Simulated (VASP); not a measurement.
Calculation: PBE GGA, VASP's PBE PAW potentials (set 64) (plane waves; VASP).

VASP ran on this input.

INCAR:
```
! general
SYSTEM  = ZrS2
PREC    = Accurate
ENCUT   = 400   ! plane-wave cut-off (eV)
LREAL   = .False.   ! projection in real space or not
LASPH   = .True.

! electronic loop
EDIFF   = 1E-6   ! SCF stop (eV)
NELM    = 100
ALGO    = Normal   ! blocked Davidson
LMAXMIX = 4

! smearing
ISMEAR  = 0   ! Gaussian
SIGMA   = 0.05   ! width (eV)

! functional
GGA     = PE

! ions
ISIF    = 2   ! forces and stress, cell fixed

! output
LWAVE   = .False.
LCHARG  = .False.
```

KPOINTS:
```
Automatic mesh
0
Gamma
8 8 4
0 0 0
```

### POSCAR
```
ZrS2
1
    1.8300000000    -3.1696530000     0.0000000000
    1.8300000000     3.1696530000     0.0000000000
    0.0000000000     0.0000000000     5.8200000000
Zr S
1 2
Direct
  0.0000000000   0.0000000000   0.0000000000
  0.3333330000   0.6666670000   0.2500000000
  0.6666670000   0.3333330000   0.7500000000
```

POTCAR, in this order: Zr_sv S (PBE.64 set). Program: vasp_std.

What VASP printed:

**OSZICAR**
```
       N       E                     dE             d eps       ncg     rms          rms(c)
DAV:   1     0.148693853595E+03    0.14869E+03   -0.10675E+04  1128   0.113E+03
DAV:   2    -0.155704328941E+02   -0.16426E+03   -0.16215E+03  1488   0.289E+02
DAV:   3    -0.233542227145E+02   -0.77838E+01   -0.77731E+01  1944   0.598E+01
DAV:   4    -0.234955740700E+02   -0.14135E+00   -0.14133E+00  1576   0.724E+00
DAV:   5    -0.234994388676E+02   -0.38648E-02   -0.38647E-02  1792   0.926E-01    0.167E+01
DAV:   6    -0.214443917641E+02    0.20550E+01   -0.87025E+00  1280   0.164E+01    0.838E+00
DAV:   7    -0.213893101240E+02    0.55082E-01   -0.64603E-01  1744   0.482E+00    0.382E+00
DAV:   8    -0.213941538932E+02   -0.48438E-02   -0.81002E-02  1568   0.197E+00    0.757E-01
DAV:   9    -0.213950157583E+02   -0.86187E-03   -0.10367E-02  1560   0.719E-01    0.439E-01
DAV:  10    -0.213952880873E+02   -0.27233E-03   -0.17408E-03  1600   0.310E-01    0.162E-01
DAV:  11    -0.213952600231E+02    0.28064E-04   -0.16593E-04  1544   0.853E-02    0.515E-02
DAV:  12    -0.213952865439E+02   -0.26521E-04   -0.63139E-05  1376   0.539E-02    0.268E-02
DAV:  13    -0.213952861959E+02    0.34794E-06   -0.20983E-06  1312   0.872E-03
   1 F= -.21395286E+02 E0= -.21395286E+02  d E =-.391216E-11
```

### OUTCAR
```
------------------------ aborting loop because EDIFF is reached ----------------------------------------
  FORCE on cell =-STRESS in cart. coord.  units (eV):
  Direction    XX          YY          ZZ          XY          YZ          ZX
  --------------------------------------------------------------------------------------
  Total        0.5355794      0.5355794      0.7417118      0.0000000      0.0000000     -0.0000000
  in kB       12.7092118     12.7092120     17.6007017      0.0000000      0.0000000     -0.0000000
  external PRESSURE =      14.3397085 kB  Pullay stress =       0.0000000 kB
  volume of cell :       67.52
      direct lattice vectors                 reciprocal lattice vectors
     1.830000000 -3.169653000  0.000000000     0.273224044 -0.157745974  0.000000000
     1.830000000  3.169653000  0.000000000     0.273224044  0.157745974  0.000000000
     0.000000000  0.000000000  5.820000000     0.000000000  0.000000000  0.171821306
 POSITION                                       TOTAL-FORCE (eV/Angst)
 -----------------------------------------------------------------------------------
      0.00000      0.00000      0.00000         0.000000     -0.000000      0.000000
      1.83000      1.05655      1.45500        -0.000000     -0.000000     -0.037470
      1.83000     -1.05655      4.36500         0.000000      0.000000      0.037470
 -----------------------------------------------------------------------------------
    total drift:                               -0.000000      0.000000      0.000000
  FREE ENERGIE OF THE ION-ELECTRON SYSTEM (eV)
  ---------------------------------------------------
  free  energy   TOTEN  =       -21.3952861959 eV

  energy  without entropy=      -21.3952861959  energy(sigma->0) =      -21.39528620
```
(Selected blocks of OUTCAR.)

**OUTCAR**
```
 val. band max:        4.8404325609   @ k =   0.0000   0.0000   0.0000

 cond. band min:       5.6421761656   @ k =   0.5000   0.0000   0.5000


 Fermi energy:         5.0475464786

 k-point     1 :       0.0000    0.0000    0.0000
  band No.  band energies     occupation
      1     -44.2323      2.00000
      2     -22.2990      2.00000
      3     -22.1418      2.00000
      4     -22.1418      2.00000
      5      -7.9812      2.00000
      6      -6.4567      2.00000
      7       0.2687      2.00000
      8       1.9677      2.00000
      9       1.9677      2.00000
     10       4.6621      2.00000
     11       4.6621      2.00000
     12       4.8404      2.00000
     13       6.3269      0.00000
     14       6.3269      0.00000
     15       7.0695      0.00000
     16       9.5992      0.00000

 k-point     2 :       0.1250    0.0000    0.0000
  band No.  band energies     occupation
      1     -44.2295      2.00000
      2     -22.2904      2.00000
      3     -22.1817      2.00000
      4     -22.1503      2.00000
      5      -7.8214      2.00000
      6      -6.4989      2.00000
      7       0.4884      2.00000
      8       1.8298      2.00000
      9       2.0623      2.00000
     10       3.7137      2.00000
     11       4.2568      2.00000
     12       4.8012      2.00000
     13       6.3967      0.00000
     14       6.7939      0.00000
     15       7.2462      0.00000
     16       9.3114      0.00000

 k-point     3 :       0.2500    0.0000    0.0000
  band No.  band energies     occupation
      1     -44.2226      2.00000
      2     -22.2799      2.00000
      3     -22.2665      2.00000
      4     -22.1710      2.00000
      5      -7.4163      2.00000
      6      -6.5928      2.00000
      7       1.0382      2.00000
      8       1.6850      2.00000
      9       2.2397      2.00000
     10       2.2453      2.00000
     11       3.7295      2.00000
     12       4.2847      2.00000
     13       6.1659      0.00000
...
```

The compound is ZrS2 in the 1T layered structure. The cell was not relaxed at this level.
